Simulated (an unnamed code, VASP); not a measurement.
## Two plane-wave programs on NbSeS

INCAR

```
SYSTEM = NbSeS
PREC     = Accurate       ! precision mode
ENCUT    = 520            ! plane-wave cutoff, eV
EDIFF    = 1E-6           ! SCF threshold, eV
ISMEAR   = 0              ! smearing method
SIGMA    = 0.1            ! smearing width, eV
LREAL    = .FALSE.        ! projectors in reciprocal space
LASPH    = .TRUE.         ! aspherical terms in the spheres
NELM     = 80             ! most SCF steps
ALGO     = Normal         ! electronic algorithm
ISIF     = 2              ! what is computed and relaxed
LWAVE    = .FALSE.        ! write WAVECAR
LCHARG   = .FALSE.        ! write CHGCAR
LDIPOL   = .TRUE.       
IDIPOL   = 3            
DIPOL    = 0.5 0.5 0.280
GGA      = PE             ! functional
IVDW     = 12             ! dispersion correction
NBANDS   = 20             ! bands
```

The input KPOINTS:

```
Automatic mesh
0
G
  9 9 1
  0 0 0
```

The input POSCAR:

```
NbSeS
1.0
    3.3773692121      0.0000000000      0.0000000000
   -1.6886846060      2.9248875357      0.0000000000
    0.0000000000      0.0000000000     20.2427109261
Nb S Se
1 1 1
Direct
    0.0000000000      0.0000000000      0.2833078999
    0.3333333333      0.6666666667      0.3577935264
    0.3333333333      0.6666666667      0.1976019919
```

Input for the unnamed code:

```yaml
crystal:
  lattice:
    - [3.3773692121, 0.0, 0.0]
    - [-1.688684606, 2.9248875357, 0.0]
    - [0.0, 0.0, 20.2427109261]
  atoms:
    - { symbol: Nb, position: [0.0, 0.0, 0.2833078999] }
    - { symbol: S, position: [0.3333333333, 0.6666666667, 0.3577935264] }
    - { symbol: Se, position: [0.3333333333, 0.6666666667, 0.1976019919] }
basis:
  ecutwfc: 420
kpoints:
  mp_grid: { grid: [9, 9, 1] }
hamiltonian:
  xc: pbe
  dispersion: d3bj
scf:
  occupations: { method: gaussian, width: 0.1 }
output:
  forces: true
  eigenvalues: true
  write_density: true
  write_potential: true
  elf: true
  volumetric_format: npy
efield:
  axis: 3
  dipole_correction: true
  ramp_width: 0.04
```

Alike in both runs: task single point; functional PBE; dispersion D3(BJ); k mesh 9 × 9 × 1; occupations gaussian, width 0.1 eV; no spin polarisation.

|  | VASP | unnamed code |
| --- | --- | --- |
| version | VASP 6.6.1 | unnamed code |
| potentials or method | VASP PAW PBE potentials, release 64 (Nb_sv, S, Se) | scalar-relativistic, plane waves, PAW |
| plane-wave cutoff (eV) | 520 | 420 |
| valence electrons in the cell | 25 | 35 |

The unnamed code gave:

| Property | Result |
| --- | --- |
| gap on the k mesh at the Fermi level (eV) | none |
| rms of the force components (eV/Å) | 0.010 |
| work function, face that differs most (eV) | 5.83 |

Question: What did VASP give for the same quantities?

Answer: gap on the k mesh at the Fermi level (eV): none; rms of the force components (eV/Å): 0.019; work function, face that differs most (eV): 5.71.

Atom by atom the forces differ by 0.011 eV/Å (rms over components). A gap of «none» marks a metal or a gap that the smearing closes. With one functional, cell and mesh, what is left measures potentials, basis and numerics. The two sets of potentials don't hold the same shells in valence. The unnamed code warned: «xc_potential_rough_in_thin_density».

How long it took:

|  | unnamed code | VASP |
| --- | --- | --- |
| wall time | 4.8 s | not given |
| run on | 1 thread | 1 core |
| processor | Intel Xeon Platinum 8488C (Sapphire Rapids) | Intel Xeon Platinum 8259CL (Skylake/Cascade Lake) |
| launch command | `dft run input.yaml --threads 1 --pin off --max-ram 3072MiB --backend cpu --events-out ev --progress --plain --runs-dir out` | `mpirun -np 1 vasp_std > vasp.out` |

Each time is that of a single run on a shared host, so it is rough. A run may also have computed things that aren't shown. The unnamed code was a development build.
